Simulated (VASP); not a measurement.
The input files of a VASP run:

**INCAR**
```
SYSTEM = EuS
PREC = Accurate
ENCUT = 400
EDIFF = 1E-6
NELM = 100
ALGO = Normal
LREAL = .FALSE.
LASPH = .TRUE.
ISMEAR = 0
SIGMA = 0.05
GGA = PE
LMAXMIX = 6
LWAVE = .FALSE.
LCHARG = .FALSE.
ISIF = 2
```

KPOINTS:
```
Automatic mesh
0
Gamma
6 6 6
0 0 0
```

POSCAR:
```
EuS
1
    0.0000000000     2.9850343697     2.9849423112
    2.9850076647     0.0000000000     2.9849658949
    2.9849540628     2.9849491049     0.0000000000
Eu S
1 1
Direct
  0.0000000000   0.0000000000   0.0000000000
  0.5000000000   0.5000000000   0.5000000000
```

POTCAR, in this order: Eu_2 S (PBE.64 set). Program: vasp_std.

Output

### standard output
```
 POSCAR found type information on POSCAR EuS
 POSCAR found :  2 types and       2 ions
 Reading from existing POTCAR
 Reading from existing POTCAR

 -----------------------------------------------------------------------------
|                                                                             |
|           W    W    AA    RRRRR   N    N  II  N    N   GGGG   !!!           |
|           W    W   A  A   R    R  NN   N  II  NN   N  G    G  !!!           |
|           W    W  A    A  R    R  N N  N  II  N N  N  G       !!!           |
|           W WW W  AAAAAA  RRRRR   N  N N  II  N  N N  G  GGG   !            |
|           WW  WW  A    A  R   R   N   NN  II  N   NN  G    G                |
|           W    W  A    A  R    R  N    N  II  N    N   GGGG   !!!           |
|                                                                             |
|     Inconsistent Bravais lattice types found for crystalline and            |
|     reciprocal lattice:                                                     |
|                                                                             |
|        Crystalline: rhombohedral (trigonal)                                 |
|        Reciprocal : base-centered monoclinic                                |
|                    (instead of rhombohedral (trigonal))                     |
|                                                                             |
|     In most cases this is due to inaccuracies in the specification of       |
|     the crytalline lattice vectors.                                         |
|                                                                             |
|     Suggested SOLUTIONS:                                                    |
|      ) Refine the lattice parameters of your structure,                     |
|      ) and/or try changing SYMPREC.                                         |
|                                                                             |
 -----------------------------------------------------------------------------

 LDA part: xc-table for (Slater+PW92), standard interpolation

 -----------------------------------------------------------------------------
|                                                                             |
|     EEEEEEE  RRRRRR   RRRRRR   OOOOOOO  RRRRRR      ###     ###     ###     |
|     E        R     R  R     R  O     O  R     R     ###     ###     ###     |
|     E        R     R  R     R  O     O  R     R     ###     ###     ###     |
|     EEEEE    RRRRRR   RRRRRR   O     O  RRRRRR       #       #       #      |
|     E        R   R    R   R    O     O  R   R                               |
|     E        R    R   R    R   O     O  R    R      ###     ###     ###     |
|     EEEEEEE  R     R  R     R  OOOOOOO  R     R     ###     ###     ###     |
|                                                                             |
|     IBZKPT: not all point group operations associated with the symmetry     |
|     operators of the crystalline lattice are members of the point group     |
|     of the reciprocal lattice.                                              |
|                                                                             |
|       ---->  I REFUSE TO CONTINUE WITH THIS SICK JOB ... BYE!!! <----       |
|                                                                             |
 -----------------------------------------------------------------------------
```

Q: Read the log: what went wrong, and how is it fixed?

A: The cause: the lattice vectors carry noise near SYMPREC. VASP stops with an error: IBZKPT: not all point group operations associated with the symmetry operators of the crystalline lattice are members of the point group of the reciprocal lattice. ----> I REFUSE TO CONTINUE WITH THIS SICK JOB ... BYE!!! <---- To mend it, correct POSCAR.
POSCAR:
```
EuS
1
    0.0000000000     2.9850000000     2.9850000000
    2.9850000000     0.0000000000     2.9850000000
    2.9850000000     2.9850000000     0.0000000000
Eu S
1 1
Direct
  0.0000000000   0.0000000000   0.0000000000
  0.5000000000   0.5000000000   0.5000000000
```
The mended run (PBE GGA, plane waves, VASP's PBE PAW potentials (set 64)) converges, and its OSZICAR ends with
```
   1 F= -.10617341E+02 E0= -.10617341E+02  d E =-.311853E-14
```

The compound is EuS in the rock salt structure. The cell was not relaxed at this level. The 4f electrons are frozen in the core of the lanthanide potential, so 4f levels, which can set the real gap, and their magnetism are missing.
